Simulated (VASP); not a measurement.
Computed with PBE GGA, VASP's PBE PAW potentials (set 64) (plane waves; VASP).

The input files of a VASP run:

**POSCAR**
```
Ba(CdSb)2
4.83140
  1.0000000000   0.0000000000   0.0000000000
 -0.5000000000   0.8660253757   0.0000000000
  0.0000000000   0.0000000000   1.6887175560
Ba Cd Sb
1 2 2
Cart
  0.0000000000   0.0000000000   0.0000000000
  0.5000005000   0.2886748365   1.0686880181
 -0.0000005000   0.5773505391   0.6200295379
  0.5000005000   0.2886748365   0.4481687522
 -0.0000005000   0.5773505391   1.2405488038
```

**INCAR**
```
ISIF = 2   # forces and stress, cell fixed
LWAVE = .FALSE.
LCHARG = .FALSE.
EDIFF = 1E-6   # SCF stop (eV)
ENCUT = 400
LASPH = .TRUE.
LREAL = .FALSE.   # projection in real space or not
GGA = PE
NELM = 100   # most electronic steps
ISMEAR = -4
SYSTEM = Ba(CdSb)2
ALGO = Normal   # blocked Davidson
PREC = Accurate
LMAXMIX = 4   # l cut-off of mixed one-centre charges
```

### KPOINTS
```
kpoints
0
Gamma
7 7 4
```

POTCAR, in this order: Ba_sv Cd Sb (PBE.64 set). Program: vasp_std.

Output of the run:

### OUTCAR
```
 ion  position               nearest neighbor table
   1  0.000  0.000  0.000-   4 3.53   5 3.53   5 3.53   4 3.53   4 3.53   5 3.53   2 4.09   3 4.09
                             3 4.09   2 4.09   3 4.09   2 4.09
   2  0.667  0.333  0.633-   5 2.91   5 2.91   5 2.91   4 3.00   3 3.53   3 3.53   3 3.53   1 4.09
                             1 4.09   1 4.09
   3  0.333  0.667  0.367-   4 2.91   4 2.91   4 2.91   5 3.00   2 3.53   2 3.53   2 3.53   1 4.09
                             1 4.09   1 4.09
   4  0.667  0.333  0.265-   3 2.91   3 2.91   3 2.91   2 3.00   1 3.53   1 3.53   1 3.53
   5  0.333  0.667  0.735-   2 2.91   2 2.91   2 2.91   3 3.00   1 3.53   1 3.53   1 3.53
  LATTYP: Found a hexagonal cell.
 ALAT       =     4.8314000000
 C/A-ratio  =     1.6887175560
 Subroutine PRICEL returns:
 Original cell was already a primitive cell.
 Subroutine GETGRP returns: Found 12 space group operations
The static configuration has the point symmetry D_3d.
The dynamic configuration has the point symmetry D_3d.
 Subroutine INISYM returns: Found 12 space group operations
 Subroutine IBZKPT returns following result:
 Found     28 irreducible k-points:

 Following reciprocal coordinates:
            Coordinates               Weight
  0.000000  0.000000  0.000000      1.000000
  0.142857  0.000000  0.000000      6.000000
  0.285714  0.000000  0.000000      6.000000
  0.428571 -0.000000  0.000000      6.000000
  0.142857  0.142857  0.000000      6.000000
  0.285714  0.142857  0.000000     12.000000
  0.428571  0.142857  0.000000      6.000000
  0.285714  0.285714  0.000000      6.000000
  0.000000  0.000000  0.250000      2.000000
  0.142857  0.000000  0.250000      6.000000
  0.000000  0.142857  0.250000      6.000000
  0.285714  0.000000  0.250000      6.000000
  0.000000  0.285714  0.250000      6.000000
  0.428571 -0.000000  0.250000      6.000000
  0.000000  0.428571  0.250000      6.000000
  0.142857  0.142857  0.250000     12.000000
  0.285714  0.142857  0.250000     12.000000
...
```

OSZICAR:
```
       N       E                     dE             d eps       ncg     rms          rms(c)
DAV:   1     0.271207423324E+03    0.27121E+03   -0.16688E+04  1456   0.120E+03
DAV:   2     0.407086010275E+01   -0.26714E+03   -0.26292E+03  1702   0.303E+02
DAV:   3    -0.149008242012E+02   -0.18972E+02   -0.18844E+02  1772   0.841E+01
DAV:   4    -0.153371233299E+02   -0.43630E+00   -0.43574E+00  2024   0.103E+01
DAV:   5    -0.153452609926E+02   -0.81377E-02   -0.81355E-02  1882   0.129E+00    0.676E+00
DAV:   6    -0.144331516493E+02    0.91211E+00   -0.31800E+00  1624   0.128E+01    0.550E+00
DAV:   7    -0.143960095923E+02    0.37142E-01   -0.67306E-01  1690   0.365E+00    0.295E+00
DAV:   8    -0.144017235267E+02   -0.57139E-02   -0.62893E-02  1654   0.238E+00    0.614E-01
DAV:   9    -0.144028882139E+02   -0.11647E-02   -0.11060E-02  1704   0.102E+00    0.143E-01
DAV:  10    -0.144031169000E+02   -0.22869E-03   -0.36513E-03  1724   0.388E-01    0.528E-02
DAV:  11    -0.144032064532E+02   -0.89553E-04   -0.31955E-04  1616   0.891E-02    0.272E-02
DAV:  12    -0.144032284788E+02   -0.22026E-04   -0.59049E-05  1630   0.334E-02    0.882E-03
DAV:  13    -0.144032333659E+02   -0.48871E-05   -0.15906E-05  1700   0.210E-02    0.406E-03
DAV:  14    -0.144032337193E+02   -0.35336E-06   -0.17747E-06  1146   0.716E-03
   1 F= -.14403234E+02 E0= -.14403234E+02  d E =0.000000E+00
```

### OUTCAR
```
------------------------ aborting loop because EDIFF is reached ----------------------------------------
  FORCE on cell =-STRESS in cart. coord.  units (eV):
  Direction    XX          YY          ZZ          XY          YZ          ZX
  --------------------------------------------------------------------------------------
  Total        0.6130997      0.6130997      0.3693441     -0.0000000      0.0000000      0.0000000
  in kB        5.9557312      5.9557308      3.5878570     -0.0000000      0.0000000      0.0000000
  external PRESSURE =       5.1664397 kB  Pullay stress =       0.0000000 kB
  volume of cell :      164.93
      direct lattice vectors                 reciprocal lattice vectors
     4.831400000  0.000000000  0.000000000     0.206979343  0.119499584  0.000000000
    -2.415700000  4.184115000  0.000000000     0.000000000  0.238999167  0.000000000
     0.000000000  0.000000000  8.158870000     0.000000000  0.000000000  0.122565993
 POSITION                                       TOTAL-FORCE (eV/Angst)
 -----------------------------------------------------------------------------------
      0.00000      0.00000      0.00000        -0.000000      0.000000     -0.000000
      2.41570      1.39470      5.16326         0.000000      0.000000      0.008537
     -0.00000      2.78941      2.99561        -0.000000     -0.000000     -0.008537
      2.41570      1.39470      2.16528        -0.000000      0.000000     -0.118238
     -0.00000      2.78941      5.99359         0.000000     -0.000000      0.118238
 -----------------------------------------------------------------------------------
    total drift:                                0.000000      0.000000      0.000000
  FREE ENERGIE OF THE ION-ELECTRON SYSTEM (eV)
  ---------------------------------------------------
  free  energy   TOTEN  =       -14.4032337193 eV

  energy  without entropy=      -14.4032337193  energy(sigma->0) =      -14.40323372
```
(Selected blocks of OUTCAR.)

The structure comes from a computed database's BaCd2Sb2 entry (P-3m1); how it stands against other phases isn't given here. The cell was not relaxed at this level. The run is one of a series of settings (ISMEAR = -4, SIGMA removed against the base run), some of them coarse on purpose.
